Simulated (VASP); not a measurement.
Given:

```
CELL_PARAMETERS angstrom
      1.68150    -4.73360     0.00000
      1.68150     4.73360     0.00000
      0.00000     0.00000     3.58278
ATOMIC_POSITIONS crystal
  P  0.11520 0.88480 0.95161
  P  0.38480 0.61520 0.45161
  P  0.61520 0.38480 0.54839
  P  0.88480 0.11520 0.04839
```

These are LDA (Ceperley-Alder, Perdew-Zunger), VASP's LDA PAW potentials (set 64) (plane waves; VASP) values and carry that method's errors. Settings: 500 eV cut-off, 10×10×9 Γ-centred mesh, first-order Methfessel-Paxton smearing of 0.10 eV, potentials P.

Energy and stress use the plane-wave basis of the starting cell.

Problem. The ions, cell shape and volume at an external pressure of 20.0 GPa are relaxed. Predict the relaxed structure.

Solution. 
```
CELL_PARAMETERS angstrom
      1.65296    -4.61445     0.00000
      1.65296     4.61445     0.00000
      0.00000     0.00000     3.36498
ATOMIC_POSITIONS crystal
  P  0.11883 0.88117 0.96911
  P  0.38117 0.61883 0.46911
  P  0.61883 0.38117 0.53089
  P  0.88117 0.11883 0.03089
```
Space group Cmce (64), at a tolerance of 0.03 Å.

Problem. How do energy and volume change from the first to the last step?

Solution. The energy (σ→0) changes by +132.5 meV/atom and the volume by -10.0 %, in 19 ionic steps.

```json
[
 {"step": "1", "E(σ→0) (eV)": "-23.8174", "max force (eV/Å)": "0.001", "pressure (GPa)": "10.02", "volume (Å³)": "57.03"},
 {"step": "2", "E(σ→0) (eV)": "-22.9042", "max force (eV/Å)": "1.359", "pressure (GPa)": "33.94", "volume (Å³)": "50.01"},
 {"step": "3", "E(σ→0) (eV)": "-23.5067", "max force (eV/Å)": "0.551", "pressure (GPa)": "19.86", "volume (Å³)": "53.65"},
 {"step": "4", "E(σ→0) (eV)": "-23.4449", "max force (eV/Å)": "0.278", "pressure (GPa)": "19.68", "volume (Å³)": "52.83"},
 {"step": "5", "E(σ→0) (eV)": "-23.3376", "max force (eV/Å)": "0.271", "pressure (GPa)": "19.80", "volume (Å³)": "51.86"},
 {"step": "6", "E(σ→0) (eV)": "-23.3565", "max force (eV/Å)": "0.237", "pressure (GPa)": "19.77", "volume (Å³)": "52.01"},
 {"step": "7", "E(σ→0) (eV)": "-23.3140", "max force (eV/Å)": "0.025", "pressure (GPa)": "20.39", "volume (Å³)": "51.61"},
 {"step": "8", "E(σ→0) (eV)": "-23.3108", "max force (eV/Å)": "0.031", "pressure (GPa)": "20.43", "volume (Å³)": "51.59"},
 {"step": "9", "E(σ→0) (eV)": "-23.3222", "max force (eV/Å)": "0.009", "pressure (GPa)": "19.61", "volume (Å³)": "51.63"},
 {"step": "10", "E(σ→0) (eV)": "-23.3249", "max force (eV/Å)": "0.013", "pressure (GPa)": "19.31", "volume (Å³)": "51.64"},
 {"step": "11", "E(σ→0) (eV)": "-23.3276", "max force (eV/Å)": "0.037", "pressure (GPa)": "18.78", "volume (Å³)": "51.67"},
 {"step": "12", "E(σ→0) (eV)": "-23.3262", "max force (eV/Å)": "0.015", "pressure (GPa)": "19.14", "volume (Å³)": "51.65"},
 {"step": "13", "E(σ→0) (eV)": "-23.3267", "max force (eV/Å)": "0.018", "pressure (GPa)": "19.06", "volume (Å³)": "51.65"},
 {"step": "14", "E(σ→0) (eV)": "-23.2404", "max force (eV/Å)": "0.076", "pressure (GPa)": "21.25", "volume (Å³)": "50.98"},
 {"step": "15", "E(σ→0) (eV)": "-23.3010", "max force (eV/Å)": "0.019", "pressure (GPa)": "19.73", "volume (Å³)": "51.44"},
 {"step": "16", "E(σ→0) (eV)": "-23.2998", "max force (eV/Å)": "0.020", "pressure (GPa)": "19.74", "volume (Å³)": "51.43"},
 {"step": "17", "E(σ→0) (eV)": "-23.2824", "max force (eV/Å)": "0.033", "pressure (GPa)": "20.20", "volume (Å³)": "51.29"},
 {"step": "18", "E(σ→0) (eV)": "-23.2893", "max force (eV/Å)": "0.025", "pressure (GPa)": "20.03", "volume (Å³)": "51.35"},
 {"step": "19", "E(σ→0) (eV)": "-23.2875", "max force (eV/Å)": "0.008", "pressure (GPa)": "19.95", "volume (Å³)": "51.33"}
]
```

The compound is P in the black structure. This run relaxes it under an external pressure of 20 GPa, where real phosphorus is simple cubic, so the result is a compressed black structure and not the phase found in experiment. Symmetry was kept, so distortions that lower it aren't found.
